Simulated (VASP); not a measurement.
# CdBr2 (R-3m) in VASP: single point with r2SCAN

Aim: the single point of CdBr2 with r2SCAN.

Program: VASP 6.6.1. These are calculated values, not measurements. Logs are shortened: lines on timing, memory, paths and dates and some standing lists are left out, and cuts for length are marked.

**1. The cell of the first run**

The structure is trigonal, space group R-3m (No. 166). Conventional cell: a = 4.034 Å, b = 4.034 Å, c = 16.622 Å, α = 90.00°, β = 90.00°, γ = 120.00°. Within 3.7 Å of Cd (site symmetry -3m) lie 6 Br at 2.78 Å. Within 4.1 Å of Br (site symmetry 3m) lie 4 Cd at 2.78 to 4.03 Å and 12 Br at 3.43 to 4.03 Å.

**2. Single point, r2SCAN, collinear spin**

POSCAR

```
CdBr2
1.0
    1.2476600157     -3.8364880012      0.0000016848
    0.0000000000      2.1211175598     -3.4316404234
    6.0072098015     -0.1675210630     -0.1035457754
Cd Br
1 2
Direct
    0.0000000000      0.0000000000      0.0000000000
    0.5154723917      0.7577361958      0.7267914125
    0.4845276083      0.2422638042      0.2732085875
```

INCAR.step1

```
ALGO = Normal
EDIFF = 1E-4
ENCUT = 520
GGA = PE
ISMEAR = -1
ISPIN = 2
LASPH = True
LCHARG = False
LREAL = False
LWAVE = True
MAGMOM = 0 0.4 0.4
NBANDS = 24
NELECT = 25.0
NELM = 150
PREC = Accurate
SIGMA = 0.0278
```

INCAR.step2

```
ALGO = Normal
EDIFF = 1E-6
ENCUT = 520
ISIF = 2
ISMEAR = -1
ISPIN = 2
ISTART = 1
LASPH = True
LCHARG = False
LMIXTAU = True
LORBIT = 11
LREAL = False
LWAVE = False
MAGMOM = 0 0.4 0.4
METAGGA = R2SCAN
NBANDS = 24
NELECT = 25.0
NELM = 150
PREC = Accurate
SIGMA = 0.0278
```

KPOINTS

```
k-points
0
Gamma
  5 5 5
```

Potentials or basis: VASP PAW PBE potentials, release 64 (Cd, Br).

Started as:

```sh
$ cat potpaw_PBE.64/Cd/POTCAR potpaw_PBE.64/Br/POTCAR > POTCAR
$ cp INCAR.step1 INCAR
$ mpirun -np 1 vasp_std > vasp.out
$ cp INCAR.step2 INCAR
$ mpirun -np 1 vasp_std > vasp.out
```

OUTCAR:

```text
EDIFF = 1E-6
   ENCUT = 520
   ISIF = 2
   ISMEAR = -1
   ISPIN = 2
   ISTART = 1
   LASPH = True
   LORBIT = 11
   LREAL = False
   METAGGA = R2SCAN
   NELECT = 25.0
   NELM = 150
   PREC = Accurate

 ion  position               nearest neighbor table
   1  0.000  0.000  0.000-   2 2.78   3 2.78   3 2.78   2 2.78   3 2.78   2 2.78
   2  0.515  0.758  0.727-   1 2.78   1 2.78   1 2.78
   3  0.485  0.242  0.273-   1 2.78   1 2.78   1 2.78

  LATTYP: Found a trigonal (rhomboedric) cell.
 ALAT       =     6.0104371416
 COS(alpha) =     0.7747386031

  Lattice vectors:

 A1 = (   4.7595497858,   1.5478493784,   3.3280929632)
 A2 = (   6.0072098015,  -0.1675210630,  -0.1035457754)
 A3 = (   4.7595497858,   3.6689669382,  -0.1035474602)

Analysis of symmetry for initial positions (statically):
=====================================================================
 Subroutine PRICEL returns:
 Original cell was already a primitive cell.

 Routine SETGRP: Setting up the symmetry group for a
 trigonal (rhombohedral) supercell.

 Subroutine GETGRP returns: Found 12 space group operations
 (whereof 12 operations were pure point group operations)
 out of a pool of 12 trial point group operations.

The static configuration has the point symmetry D_3d.

Analysis of symmetry for dynamics (positions and initial velocities):
=====================================================================
 Subroutine PRICEL returns:
 Original cell was already a primitive cell.

 Routine SETGRP: Setting up the symmetry group for a
 trigonal (rhombohedral) supercell.

 Subroutine GETGRP returns: Found 12 space group operations
 (whereof 12 operations were pure point group operations)
 out of a pool of 12 trial point group operations.

The dynamic configuration has the point symmetry D_3d.

Analysis of structural, dynamic, and magnetic symmetry:
=====================================================================
 Subroutine PRICEL returns:
 Original cell was already a primitive cell.

 Routine SETGRP: Setting up the symmetry group for a
 trigonal (rhombohedral) supercell.

 Subroutine GETGRP returns: Found 12 space group operations
 (whereof 12 operations were pure point group operations)
 out of a pool of 12 trial point group operations.

The overall configuration has the point symmetry D_3d.

 Subroutine INISYM returns: Found 12 space group operations
 (whereof 12 operations are pure point group operations),
 and found     1 'primitive' translations

----------------------------------------------------------------------------------------

                                     Primitive cell

  volume of cell :      78.0963

  direct lattice vectors                    reciprocal lattice vectors
     1.247660016 -3.836488001  0.000001685    -0.010173398 -0.263963608 -0.163157492
     0.000000000  2.121117560 -3.431640423    -0.005086699 -0.001654368 -0.292428397
     6.007209802 -0.167521063 -0.103545775     0.168579586  0.054823595  0.033886794

  length of vectors
     4.034265199  4.034265199  6.010437142     0.310484543  0.292477314  0.180479966

  position of ions in fractional coordinates (direct lattice)
     0.000000000  0.000000000  0.000000000
     0.515472392  0.757736196  0.726791412
     0.484527608  0.242263804  0.273208588

  ion indices of the primitive-cell ions
   primitive index   ion index
                 1           1
                 2           2
                 3           3

----------------------------------------------------------------------------------------

 KPOINTS: k-points

Automatic generation of k-mesh.
 Grid dimensions read from file:
 generate k-points for:    5    5    5

 Generating k-lattice:

  Cartesian coordinates                     Fractional coordinates (reciprocal lattice)
    -0.002034680 -0.052792722 -0.032631498     0.200000000  0.000000000 -0.000000000
    -0.001017340 -0.000330874 -0.058485679     0.000000000  0.200000000  0.000000000
     0.033715917  0.010964719  0.006777359    -0.000000000  0.000000000  0.200000000

  Length of vectors
     0.062096909  0.058495463  0.036095993

  Shift w.r.t. Gamma in fractional coordinates (k-lattice)
     0.000000000  0.000000000  0.000000000

 Subroutine IBZKPT returns following result:
 ===========================================

 Found     19 irreducible k-points:

 Following reciprocal coordinates:
            Coordinates               Weight
  0.000000  0.000000  0.000000      1.000000
  0.200000  0.000000  0.000000      6.000000
  0.400000  0.000000 -0.000000      6.000000
 -0.000000  0.200000 -0.000000      6.000000
  0.200000  0.200000 -0.000000     12.000000
  0.400000  0.200000 -0.000000      6.000000
[... 11 lines left out ...]
  0.000000 -0.000000  0.400000      2.000000
 -0.200000  0.000000  0.400000      6.000000
   k-points           NKPTS =     19   k-points in BZ     NKDIM =     19   number of bands    NBANDS=     24
   number of dos      NEDOS =    301   number of ions     NIONS =      3
   total plane-waves  NPLWV =  43200
   dimension x,y,z NGX =    30 NGY =   30 NGZ =   48
   dimension x,y,z NGXF=    60 NGYF=   60 NGZF=   96
   ions per type =               1   2
   NGX,Y,Z   is equivalent  to a cutoff of  12.36, 12.36, 13.28 a.u.
   NGXF,Y,Z  is equivalent  to a cutoff of  24.73, 24.73, 26.55 a.u.
 SYSTEM =  unknown system
   PREC   = accura    normal or accurate (medium, high low for compatibility)
   ISTART =      1    job   : 0-new  1-cont  2-samecut
   ICHARG =      0    charge: 1-file 2-atom 10-const
   ISPIN  =      2    spin polarized calculation?
   LNONCOLLINEAR =      F non collinear calculations
   LSORBIT =      F    spin-orbit coupling
   LASPH  =      T    aspherical Exc in radial PAW
   ENCUT  =  520.0 eV  38.22 Ry    6.18 a.u.   7.50  7.50 11.18*2*pi/ulx,y,z
   NELM   =    150;   NELMIN=  2; NELMDL=  0     # of ELM steps
   EDIFF  = 0.1E-05   stopping-criterion for ELM
   LREAL  =      F    real-space projection
   EDIFFG = 0.1E-04   stopping-criterion for IOM
   NSW    =      0    number of steps for IOM
   IBRION =     -1    ionic relax: 0-MD 1-quasi-New 2-CG
   NFREE  =      0    steps in history (QN), initial steepest desc. (CG)
   ISIF   =      2    stress and relaxation
   ISYM   =      2    0-nonsym 1-usesym 2-fastsym
   POTIM  = 0.5000    time-step for ionic-motion
   TEBEG  =    0.0;   TEEND  =   0.0 temperature during run
   PSTRESS=    0.0 pullay stress
   NELECT =      25.0000    total number of electrons
   NUPDOWN=      -1.0000    fix difference up-down
   EMIN   =  10.00;   EMAX   =-10.00  energy-range for DOS
   EFERMI =   0.00;   METHOD = LEGACY
   ISMEAR =    -1;   SIGMA  =   0.03  broadening in eV -4-tet -1-fermi 0-gaus
   EFERMI_NEDOS =   21; number of points for ismear=-14 and -15
   IALGO  =     38    algorithm
   IMIX   =      4    mixing-type and parameters
     AMIX     =   0.40;   BMIX     =  1.00
     AMIX_MAG =   1.60;   BMIX_MAG =  1.00
  volume/ion in A,a.u.               =      26.03       175.67
  Fermi-wavevector in a.u.,A,eV,Ry     =   1.119897  2.116298 17.064002  1.254169
  Thomas-Fermi vector in A             =   2.256539
   LORBIT       =     11    0 simple, 1 ext, 2 COOP (PROOUT), +10 PAW based schemes
   METAGGA = R2SCAN    functional components
   LHFCALC =     F    Hartree Fock is set to
   AEXX    =    0.0000 exact exchange contribution
   IVDW    =     0    specifies the selected vdW correction
   LEPSILON=     F    determine dielectric tensor
   LRPA    =     F    only Hartree local field effects (RPA)
 spin polarized calculation
  energy-cutoff  :      520.00
  volume of cell :       78.10
 maximum number of plane-waves:      2122
 NGX is ok and might be reduce to    30
   NGX = 15   NGY = 15   NGZ = 23

 number of electron      24.9999994 magnetization       0.9911674

 Free energy of the ion-electron system (eV)
  ---------------------------------------------------
  ext. energy  EPLUGINS =         0.00000000
  ---------------------------------------------------
  free energy    TOTEN  =       -49.85240611 eV

  energy without entropy =      -49.84678460  energy(sigma->0) =      -49.84959535

 E-fermi :   0.0223     XC(G=0):  -9.5450

 val. band max:        0.0097952233   @ k =   0.2000   0.4000  -0.0000
 cond. band min:       0.0376008739   @ k =   0.2000   0.0000   0.0000
 fundamental gap:      0.0278056506
 Fermi energy:         0.0223181249

 spin component 1

 k-point     1 :       0.0000    0.0000    0.0000
  band No.  band energies     occupation
      1     -14.9373      1.00000
      2     -13.9723      1.00000
      3      -6.9505      1.00000
      4      -6.9505      1.00000
      5      -6.7681      1.00000
      6      -6.5482      1.00000
[... 16 lines left out ...]
     23      15.5382      0.00000
     24      15.5382      0.00000
[... 462 lines left out ...]
      1     -14.4841      1.00000
      2     -14.3446      1.00000
      3      -6.8934      1.00000
      4      -6.8891      1.00000
      5      -6.6124      1.00000
      6      -6.5735      1.00000
[... 16 lines left out ...]
     23      14.0112      0.00000
     24      15.6810      0.00000
 Fermi energy:         0.0223181249

 spin component 2

 k-point     1 :       0.0000    0.0000    0.0000
  band No.  band energies     occupation
      1     -14.4114      1.00000
      2     -13.3971      1.00000
      3      -6.8736      1.00000
      4      -6.8736      1.00000
      5      -6.7209      1.00000
      6      -6.5280      1.00000
[... 16 lines left out ...]
     23      15.8225      0.00000
     24      15.8225      0.00000
[... 463 lines left out ...]
      2     -13.7921      1.00000
      3      -6.8151      1.00000
      4      -6.8057      1.00000
      5      -6.5835      1.00000
      6      -6.5482      1.00000
[... 16 lines left out ...]
     23      14.2834      0.00000
     24      15.9784      0.00000

------------------------ aborting loop because EDIFF is reached ----------------------------------------

  FORCE on cell =-STRESS in cart. coord.  units (eV):
  Direction    XX          YY          ZZ          XY          YZ          ZX
  --------------------------------------------------------------------------------------
  -------------------------------------------------------------------------------------
  Total       -7.2582663     -7.2313172     -7.2293476     -0.0098006     -0.0019701     -0.0060578
  in kB     -148.9062625   -148.3533903   -148.3129843     -0.2010637     -0.0404165     -0.1242787
  external PRESSURE =    -148.5242124 kB  Pullay stress =       0.0000000 kB

 VOLUME and BASIS-vectors are now :
 -----------------------------------------------------------------------------
  energy-cutoff  :      520.00
  volume of cell :       78.10
      direct lattice vectors                 reciprocal lattice vectors
     1.247660016 -3.836488001  0.000001685    -0.010173398 -0.263963608 -0.163157492
     0.000000000  2.121117560 -3.431640423    -0.005086699 -0.001654368 -0.292428397
     6.007209802 -0.167521063 -0.103545775     0.168579586  0.054823595  0.033886794

 POSITION                                       TOTAL-FORCE (eV/Angst)
 -----------------------------------------------------------------------------------
      0.00000      0.00000      0.00000        -0.000000      0.000000     -0.000000
      5.00912     -0.49211     -2.67553        -0.024294     -0.007901     -0.004883
      2.24575     -1.39078     -0.85965         0.024294      0.007901      0.004883
 -----------------------------------------------------------------------------------
    total drift:                               -0.000000     -0.000000      0.000000

  FREE ENERGIE OF THE ION-ELECTRON SYSTEM (eV)
  ---------------------------------------------------
  free  energy   TOTEN  =       -49.8524061057 eV

  energy  without entropy=      -49.8467845955  energy(sigma->0) =      -49.84959535

 total charge

# of ion       s       p       d       tot
------------------------------------------
    1        0.305   0.209   9.568  10.083
    2        1.621   3.069   0.015   4.705
    3        1.621   3.069   0.015   4.705
--------------------------------------------------
tot          3.548   6.347   9.599  19.493

 magnetization (x)

# of ion       s       p       d       tot
------------------------------------------
    1       -0.015  -0.007   0.050   0.028
    2        0.012   0.370   0.000   0.382
    3        0.012   0.370   0.000   0.382
--------------------------------------------------
tot          0.008   0.734   0.051   0.792
```

Wall time 5.3 min (1 thread of Intel Xeon 8259CL, shared host); peak memory 0.28 GiB.

What came out:

```yaml
Free_energy: -49.8524 eV
Largest_force: 0.026 eV/Å
Net_moment: 0.99 μB per cell
Site_moments: Cd +0.03; Br +0.38 μB
Valence_electrons_inside_the_program's_atomic_spheres: Cd 10.08; Br 4.71
```

Forces on the atoms (eV/Å):
```
Cd   0.000  0.000  0.000
Br  -0.024 -0.008 -0.005
Br   0.024  0.008  0.005
```

Caveat: the k points lie up to 0.37 Å⁻¹ apart, too coarse for converged energies and pressures of a metal; the cell carries a net charge on a neutralising background, which shifts energy and pressure; the cell is charged against a uniform background, so pressure and absolute levels hang on convention; the PAW data sets were made with another functional, which shifts forces and pressure a little.
